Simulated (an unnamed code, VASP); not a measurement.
## Cross-check of WS2 (zigzag WS2 ribbon N=3 bare edges) between VASP and the unnamed code

One calculation is typed for both programs; each brings its own data sets. How far apart do they land? The structure shown is the end of the unnamed-code relaxation below.

Method: plane waves, with VASP 6.6.1 beside it; PBE, in the unnamed code.

### Step 1. The structure

The cell holds 9 atoms: 3 W and 6 S. Cell: a = 13.426 Å, b = 10.140 Å, c = 3.116 Å, α = 90.0°, β = 90.0°, γ = 90.0°. Vacuum lies along a and b. The structure's axis is c.

Coordinates:

```cif
data_structure
_symmetry_space_group_name_H-M 'P 1'
_symmetry_Int_Tables_number 1
_cell_length_a 13.4260
_cell_length_b 10.1400
_cell_length_c 3.1162
_cell_angle_alpha 90.000
_cell_angle_beta 90.000
_cell_angle_gamma 90.000
_cell_volume 424.24
loop_
_atom_site_label
_atom_site_type_symbol
_atom_site_fract_x
_atom_site_fract_y
_atom_site_fract_z
_atom_site_occupancy
W1 W 0.27821 0.50000 0.00000 1
W2 W 0.67344 0.50000 0.00000 1
W3 W 0.45861 0.50000 0.50000 1
S4 S 0.53283 0.65302 0.00000 1
S5 S 0.53283 0.34698 0.00000 1
S6 S 0.31913 0.66764 0.50000 1
S7 S 0.31913 0.33236 0.50000 1
S8 S 0.74417 0.65114 0.50000 1
S9 S 0.74417 0.34886 0.50000 1
```

### Step 2. The unnamed code: relaxation, PBE

The unnamed code runs on its default PAW (the set named soft_2) files.

This run makes the geometry at which the two programs are then compared.

The input, input.yaml:

```yaml
crystal:
  lattice:
    - [13.426, 0.0, 0.0]
    - [0.0, 10.14, 0.0]
    - [0.0, 0.0, 3.18]
  atoms:
    - { symbol: W, position: [0.260688217, 0.5, 0.0], spin: 0.6 }
    - { symbol: S, position: [0.534183503, 0.654832347, 0.0] }
    - { symbol: S, position: [0.534183503, 0.345167653, 0.0] }
    - { symbol: W, position: [0.670931146, 0.5, 0.0], spin: 0.6 }
    - { symbol: S, position: [0.329062038, 0.654832347, 0.5] }
    - { symbol: S, position: [0.329062038, 0.345167653, 0.5] }
    - { symbol: W, position: [0.465809682, 0.5, 0.5] }
    - { symbol: S, position: [0.739304968, 0.654832347, 0.5] }
    - { symbol: S, position: [0.739304968, 0.345167653, 0.5] }
magnetization:
  spin_polarized: true
kpoints:
  mp_grid: { grid: [1, 1, 26] }
scf:
  occupations: { method: fermi_dirac, width: 0.05 }
hamiltonian:
  xc: pbe
relax:
  cell: { fix: [a, b, alpha, beta, gamma] }
  max_steps: 60
```

Command:

```bash
dft run input.yaml --threads 8 --pin off --max-ram 16384MiB --backend cpu --events-out ev --progress --plain --runs-dir out
```

Numbers of over 12 decimals in the logs are rounded to 6 here.

The log of the run:

```text
Engine: dft, x86_64-unknown-linux-gnu
Pseudopotentials: kind: paw
Pseudopotential: W, paw, valence charge 14, recommended cutoff 420 eV (normal), W.paw
Pseudopotential: S, paw, valence charge 6, recommended cutoff 420 eV (normal), S.paw
Functional definition: PBE
  parameter kappa = 0.804
  parameter beta = 0.066725
  exchange = pbe_x(kappa = kappa, mu = beta*pi^2/3)
  correlation = pbe_c(beta = beta)
Crystal: 9 atoms, lattice volume = 432.924 Å³
Basis set: ecut = 420 eV, 8479 PW (Γ), exchange–correlation on 180×144×48 points (8 copies of the dense FFT grid, shifted against one another)
Bands: 49, of which v1, the nominal top of the filled ones, is band 39 counted from 1 (38 counted from 0)
Symmetry: 4 space group operations
Space group: Pmm2 (ITA 25), of the structure as read, at distance tolerance 7.6e-5 Å
Magnetic group: BNS 25.57 (UNI 155), of the structure as read, at distance tolerance 7.6e-5 Å
k-points: 14 of 26
Non-local potential: W, projectors of the file, l = 0: 3, l = 1: 2, l = 2: 2, l = 3: 1
Non-local potential: S, projectors of the file, l = 0: 2, l = 1: 2, l = 2: 2
PAW form: soft (Blöchl's): semilocal exchange-correlation on the pseudo side does not see the compensation charge
PAW one-centre angular grid: W, 590 points (default); XC on 64 Gauss nodes
PAW one-centre angular grid: S, 110 points (default); XC on 64 Gauss nodes
Initial density: superposition of atomic densities (neutral atoms: chi_scale 0, normalization atom)
Starting moments: Σ|m| = 1.2 μB on 2 of 9 sites
Initial wavefunctions: pseudopotential atomic-orbital guess
Functional: x = pbe(κ = 0.804, μ = 0.219515), c = pbe(β = 0.066725)
SCF iter   1: F=—  HF=-36571.986503 eV  |F-HF|=—  |Δ(HF+E_count)|=         —  Δρ=1.77e-2 (↑1.77e-2 ↓1.67e-2)  dr2=1.27e1  dr2_m=3.56e-2  M=0.513 μB ∫|m|=0.898 μB  β_m=0.30  ethr=3.10e-3  ⟨swp⟩=9.5  Hψ=6538  notcnv=0
Mixer restart at iter 1: flushing history
preconditioner: auto → LDOS  [metal: Δε(μ)=0.002 eV  Ē_g=8.119 eV  σ=0.050 eV  W_gap=0.01  n_scr=52 (ndim 8)  ℏωp=13.1 eV  f_vac=0.520  D(μ)=2.09/eV (n_scr^D=8)]
spin=Collinear: LDOS preconditioning applied to the charge; magnetization (m = ρ↑ − ρ↓) channel mixes plain (no charge-response kernel on spin).
SCF iter   2: F=—  HF=-36569.806829 eV  |F-HF|=—  |Δ(HF+E_count)|=    2.18e0  Δρ=1.02e-2 (↑1.02e-2 ↓9.69e-3)  dr2=3.66e0  dr2_m=2.69e-2  M=0.395 μB ∫|m|=0.839 μB  β_m=0.42  ethr=3.10e-3  ⟨swp⟩=3.0  Hψ=2648  notcnv=0  defer=56
SCF iter   3: F=—  HF=-36569.404184 eV  |F-HF|=—  |Δ(HF+E_count)|=   4.03e-1  Δρ=5.81e-3 (↑5.81e-3 ↓5.08e-3)  dr2=1.51e0  dr2_m=1.02e-2  M=0.461 μB ∫|m|=0.814 μB  β_m=0.58  ethr=3.10e-3  ⟨swp⟩=3.0  Hψ=2320  notcnv=0  defer=59
SCF iter   4: F=—  HF=-36569.394443 eV  |F-HF|=—  |Δ(HF+E_count)|=   9.74e-3  Δρ=2.87e-3 (↑2.25e-3 ↓2.87e-3)  dr2=1.80e-1  dr2_m=6.22e-3  M=0.545 μB ∫|m|=0.861 μB  β_m=0.64  ethr=1.93e-3  ⟨swp⟩=1.8  Hψ=1518  notcnv=0  defer=66
SCF iter   5: F=—  HF=-36569.442653 eV  |F-HF|=—  |Δ(HF+E_count)|=         —  Δρ=1.87e-3 (↑1.76e-3 ↓1.87e-3)  dr2=1.29e-1  dr2_m=4.77e-3  M=0.605 μB ∫|m|=0.876 μB  β_m=0.64  ethr=2.31e-4  ⟨swp⟩=2.8  Hψ=2131  notcnv=0  defer=77
SCF iter   6: F=—  HF=-36569.447276 eV  |F-HF|=—  |Δ(HF+E_count)|=   4.62e-3  Δρ=1.41e-3 (↑6.02e-4 ↓1.41e-3)  dr2=6.52e-2  dr2_m=1.99e-3  M=0.643 μB ∫|m|=0.941 μB  β_m=0.58  ethr=1.66e-4  ⟨swp⟩=2.0  Hψ=1886  notcnv=0  defer=77
SCF iter   7: F=—  HF=-36569.448418 eV  |F-HF|=—  |Δ(HF+E_count)|=   1.14e-3  Δρ=9.83e-4 (↑4.75e-4 ↓9.83e-4)  dr2=2.58e-2  dr2_m=1.34e-3  M=0.659 μB ∫|m|=0.985 μB  β_m=0.74  ethr=8.36e-5  ⟨swp⟩=2.0  Hψ=1807  notcnv=0  defer=77
SCF iter   8: F=—  HF=-36569.451902 eV  |F-HF|=—  |Δ(HF+E_count)|=   3.48e-3  Δρ=6.63e-4 (↑6.63e-4 ↓2.33e-4)  dr2=7.25e-3  dr2_m=6.62e-4  M=0.663 μB ∫|m|=1.112 μB  β_m=0.87  ethr=3.31e-5  ⟨swp⟩=2.0  Hψ=1527  notcnv=0  defer=77
SCF iter   9: F=—  HF=-36569.453585 eV  |F-HF|=—  |Δ(HF+E_count)|=   1.68e-3  Δρ=5.70e-4 (↑5.70e-4 ↓2.72e-4)  dr2=4.69e-3  dr2_m=5.55e-4  M=0.632 μB ∫|m|=1.197 μB  β_m=0.60  ethr=9.30e-6  ⟨swp⟩=2.0  Hψ=2048  notcnv=0  defer=77
[...]
preconditioner: auto → LDOS  [metal: Δε(μ)=0.027 eV  Ē_g=7.648 eV  σ=0.050 eV  W_gap=0.13  n_scr=38 (ndim 8)  ℏωp=13.2 eV  f_vac=0.535  D(μ)=4.53/eV (n_scr^D=20)]
spin=Collinear: LDOS preconditioning applied to the charge; magnetization (m = ρ↑ − ρ↓) channel mixes plain (no charge-response kernel on spin).
[...]
iter 10 did not close the SCF: its close was put off for a magnetic moment that had not settled (scf_convergence_deferred on its scf_iter line)
SCF iter  10: F=-36569.780027 eV  HF=-36569.780027 eV  |F-HF|=6.40e-10  |Δ(HF+E_count)|=   1.71e-9  Δρ=3.11e-7 (↑3.11e-7 ↓2.60e-7)  dr2=1.18e-9  dr2_m=2.33e-10  M=0.612 μB ∫|m|=0.957 μB  β_m=0.97  ethr=6.39e-12  ⟨swp⟩=2.0  Hψ=4320  notcnv=0
SCF iter  11: F=-36569.780027 eV  HF=-36569.780027 eV  |F-HF|=1.83e-9  |Δ(HF+E_count)|=  8.88e-10  Δρ=2.17e-7 (↑2.17e-7 ↓1.85e-7)  dr2=2.06e-9  dr2_m=5.59e-11  M=0.612 μB ∫|m|=0.957 μB  ethr=1.52e-12  ⟨swp⟩=1.7  Hψ=4000  notcnv=0
SCF 9 converged in 11 iterations: F = -36569.780027 eV  dr2 = 2.06e-9
relax step   9: F+E_penalty+E_count = -36569.78002697 eV  Δ(F+E_penalty+E_count) = -1.018e-4 eV  max|allowed force component| = 5.786e-3 eV/Å  Δτ_max = 0.0041 Å  P = +0.001 GPa  Ω = 424.235 Å³  energy of the carried Pulay correction = +5.245e-4 eV  fix = [a, b, alpha, beta, gamma]  reactions: a -0.046, b +0.050 GPa  (11 SCF iters, dr2 threshold 1.78e-8 eV, accepted)
Initial wavefunctions: pseudopotential atomic-orbital guess (no wavefunctions were taken with the density)
iter 1 solved again at ethr=3.35e-7 eV; its pass at ethr=3.10e-3 eV (dr2=2.61e-4 eV) is discarded
SCF iter   1: F=—  HF=-36569.779412 eV  |F-HF|=—  |Δ(HF+E_count)|=         —  Δρ=1.14e-5 (↑1.14e-5 ↓1.13e-5)  dr2=3.81e-7  dr2_m=7.25e-10  M=0.612 μB ∫|m|=0.957 μB  β_m=0.65  ethr=3.35e-7  ⟨swp⟩=4.0  Hψ=10540  notcnv=0
preconditioner: auto → LDOS  [metal: Δε(μ)=0.026 eV  Ē_g=7.648 eV  σ=0.050 eV  W_gap=0.13  n_scr=38 (ndim 8)  ℏωp=13.2 eV  f_vac=0.535  D(μ)=4.51/eV (n_scr^D=20)]
spin=Collinear: LDOS preconditioning applied to the charge; magnetization (m = ρ↑ − ρ↓) channel mixes plain (no charge-response kernel on spin).
SCF iter   2: F=—  HF=-36569.779527 eV  |F-HF|=—  |Δ(HF+E_count)|=   1.15e-4  Δρ=3.89e-6 (↑3.89e-6 ↓3.86e-6)  dr2=3.99e-8  dr2_m=2.47e-10  M=0.612 μB ∫|m|=0.957 μB  β_m=0.60  ethr=4.88e-10  ⟨swp⟩=3.1  Hψ=3086  notcnv=0
SCF iter   3: F=—  HF=-36569.779527 eV  |F-HF|=—  |Δ(HF+E_count)|=   3.45e-8  Δρ=6.37e-7 (↑6.34e-7 ↓6.37e-7)  dr2=1.86e-9  dr2_m=1.30e-10  M=0.612 μB ∫|m|=0.957 μB  β_m=0.62  ethr=5.12e-11  ⟨swp⟩=2.2  Hψ=2249  notcnv=0
SCF iter   4: F=—  HF=-36569.779527 eV  |F-HF|=—  |Δ(HF+E_count)|=   1.35e-9  Δρ=2.02e-7 (↑2.02e-7 ↓1.94e-7)  dr2=3.99e-10  dr2_m=5.31e-11  M=0.612 μB ∫|m|=0.957 μB  β_m=0.66  ethr=2.38e-12  ⟨swp⟩=2.6  Hψ=2677  notcnv=0
SCF iter   5: F=—  HF=-36569.779527 eV  |F-HF|=—  |Δ(HF+E_count)|=  1.38e-10  Δρ=8.72e-8 (↑8.72e-8 ↓8.16e-8)  dr2=4.71e-11  dr2_m=1.83e-11  M=0.612 μB ∫|m|=0.957 μB  β_m=0.68  ethr=1.00e-12  ⟨swp⟩=2.0  Hψ=1957  notcnv=0
SCF iter   6: F=-36569.779527 eV  HF=-36569.779527 eV  |F-HF|=1.46e-11  |Δ(HF+E_count)|=  7.28e-12  Δρ=4.53e-8 (↑4.53e-8 ↓3.34e-8)  dr2=8.99e-12  dr2_m=4.99e-12  M=0.612 μB ∫|m|=0.957 μB  ethr=1.00e-12  ⟨swp⟩=3.3  Hψ=4771  notcnv=0
SCF 10 converged in 6 iterations: F = -36569.779527 eV  dr2 = 8.99e-12
relax step  10: F+E_penalty+E_count = -36569.77952703 eV  Δ(F+E_penalty+E_count) = +4.999e-4 eV  max|allowed force component| = 5.891e-3 eV/Å  Δτ_max = 0.0000 Å  P = +0.000 GPa  Ω = 424.235 Å³  fix = [a, b, alpha, beta, gamma]  reactions: a -0.046, b +0.050 GPa  stress off target by 2.71e-3 GPa on what of the cell is left free  SCF on the basis re-selected at this cell (its energy is not comparable with the rows above)  (6 SCF iters)
basis re-selected at this cell: Δ(F+E_penalty+E_count) = +4.999e-4 eV, ΔP = -0.000 GPa vs the last step (what re-selecting the basis moved, of the pressure what is left beyond the Pulay correction that the steps carried, after the strain that the cell walked since its last selection, with what the two solves' SCF thresholds leave and, on support functions, any second-order correction that the steps lacked; it is no m [...]
SCF converged after 6 iterations
Magnetization: 0.6123 μB (39.3062 up, 38.6938 down)
Absolute magnetization: 0.9574 μB (∫|ρ↑−ρ↓|, with the PAW one-centre terms)
Spin contamination: 0.1350 ħ² per cell (⟨S²⟩ above its minimum at these occupations)
Per-site moments (μB) at R_I (Å): [(0.292355, 0.977799), (0.00388003, 0.995851), (0.00388003, 0.995851), (0.018900, 0.982950), (-0.00154189, 0.977799), (-0.00154189, 0.977799), (0.050188, 0.995851), (-0.045098, 0.982950), (-0.045098, 0.982950)]
Free energy (F): -36569.779527 eV
Harris-Foulkes:  -36569.779527 eV  (|F-HF|=1.46e-11)
Internal energy: -36569.741776 eV  (E = F + TS)
E sigma→0 (E₀):  -36569.760651 eV
Entropy (-TS):   -0.037752 eV (-4.195 meV/atom)
Fermi energy:    1.057263 eV
--- Per-component energies (eV) ---
  E_band       = -1358.135353
  E_kinetic    = 1989.012619
  E_local      = -19800.763106  (includes V_loc(G=0)·N_el)
  E_nonlocal   = 173.989842
  E_hartree    = 8960.560921
  E_xc         = -1380.114652
  E_vxc        = -1236.314563  (∫ρ·V_xc dr)
  E_paw        = -29289.387634  (= ΣΔE_a)
  E_vpaw       = -405.181738  (= ΣTr[D̂ρ^β])
  E_aug_tail   = -0.000176  (compensation charges beyond the density's cutoff)
  E_ewald      = 2776.960411
  E_smearing   = -0.037752  (= −TS)
  E_closure    = -0.000000  (closes the sum)
  Σ components = -36569.779527   (vs F -36569.779527, Δ=0.00e0)
--- Forces (eV/Å), atoms counted from 1 ---
  atom   1  W     -0.00589048     0.00000000     0.00000000
  atom   2  S      0.00357749     0.00199072     0.00000000
  atom   3  S      0.00357749    -0.00199072     0.00000000
  atom   4  W     -0.00329477     0.00000000     0.00000000
  atom   5  S      0.00118326     0.00515310     0.00000000
  atom   6  S      0.00118326    -0.00515310     0.00000000
  atom   7  W     -0.00471689     0.00000000     0.00000000
  atom   8  S      0.00219238     0.00191520     0.00000000
  atom   9  S      0.00219238    -0.00191520     0.00000000
  max |Σ_I F_I| component: 4.13e-6 eV/Å
--- Stress (GPa, compression-positive) ---
       -0.046171       0.000000       0.000000
        0.000000       0.050288       0.000000
        0.000000       0.000000      -0.002708
  P = ⅓ Tr σ = 0.0005 GPa (0.005 kbar)
--- Relaxed structure (9 steps of the walk, 7 accepted, 1 SCFs on fresh bases) ---
  F+E_penalty+E_count = -36569.77952703 eV   max|allowed force component| = 5.891e-3 eV/Å   (the final SCF, on the basis selected at the relaxed cell)
  cell:  # Å, volume = 424.2353 Å³
    - [13.426, 0.0, 0.0]
    - [0.0, 10.14, 0.0]
    - [0.0, 0.0, 3.116177]
  atoms:
    - { symbol: W, position: [0.278212, 0.5, 0.0] }
    - { symbol: S, position: [0.532831, 0.653021, 0.0] }
    - { symbol: S, position: [0.532831, 0.346979, 0.0] }
    - { symbol: W, position: [0.673439, 0.5, 0.0] }
    - { symbol: S, position: [0.319134, 0.667636, 0.5] }
    - { symbol: S, position: [0.319134, 0.332364, 0.5] }
    - { symbol: W, position: [0.458606, 0.5, 0.5] }
    - { symbol: S, position: [0.744172, 0.651141, 0.5] }
    - { symbol: S, position: [0.744172, 0.348859, 0.5] }
```

It took 99 s on 8 threads of Intel Xeon Platinum 8488C (Sapphire Rapids), shared host; peak memory 1.5 GiB.

(Part 1 of 2 ends here.)

[Lines on the potential files, build, host, timing and source positions are cut from VASP's logs without a mark.]

[Logs are printed without paths, hosts, clocks, repeated set-up lines and the standing remarks that a program may print on its own settings, such as how far it seeks lower states.]

[Hosts, paths, dates, database ids (printed as entryN), source tags and the programs' standing remarks are cut or masked in the printed files.]

[VASP runs that did not converge can be left out without a line of their own.]
